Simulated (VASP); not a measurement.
```yaml
crystal:
  lattice:
    - [0.00000, 3.20442, 3.20442]
    - [3.20442, 0.00000, 3.20442]
    - [3.20442, 3.20442, 0.00000]
  atoms:
    - { symbol: Mg, position: [0.25000, 0.25000, 0.25000] }
    - { symbol: Mg, position: [0.75000, 0.75000, 0.75000] }
    - { symbol: Ge, position: [0.00000, 0.00000, 0.00000] }
```

Level of theory: PBE GGA, VASP's PBE PAW potentials (set 64) (plane waves; VASP). Run with 480 eV cut-off, 8×8×8 Γ-centred mesh, Gaussian smearing of 0.050 eV, potentials Mg Ge_d.

Each row applies one change to this cell with the atoms held at their fractional positions (clamped ions, though shear would let the Mg atoms shift). The cell was relaxed at other settings and keeps the small stress of the first row; at a fixed cut-off the stress holds a Pulay part, so it need not integrate to ΔE exactly. Stress is in GPa, positive when the cell is compressed; gaps are those on the k-mesh, and 0.00 means metallic.

```json
[
 {"change": "none", "ΔE (meV/atom)": "0.0", "σxx": "0.09", "σyy": "0.09", "σzz": "0.09", "largest shear component, with its sign (GPa)": "0.00", "gap (eV)": "0.16"},
 {"change": "shear strain γ_xz = -3.0 %", "ΔE (meV/atom)": "2.7", "σxx": "0.16", "σyy": "0.12", "σzz": "0.16", "largest shear component, with its sign (GPa)": "1.31", "gap (eV)": "0.01"},
 {"change": "shear strain γ_xy = +4.0 %", "ΔE (meV/atom)": "4.8", "σxx": "0.20", "σyy": "0.20", "σzz": "0.14", "largest shear component, with its sign (GPa)": "-1.73", "gap (eV)": "0.00"},
 {"change": "shear strain γ_xy = -3.0 %", "ΔE (meV/atom)": "2.7", "σxx": "0.16", "σyy": "0.16", "σzz": "0.12", "largest shear component, with its sign (GPa)": "1.31", "gap (eV)": "0.01"},
 {"change": "biaxial strain of -1.5 % in the xy plane", "ΔE (meV/atom)": "4.8", "σxx": "2.19", "σyy": "2.19", "σzz": "0.81", "largest shear component, with its sign (GPa)": "0.00", "gap (eV)": "0.08"}
]
```

Failed runs are left out, and for metals the shear rows, which the mesh's noise covers.

The compound is Mg2Ge in the antifluorite structure.
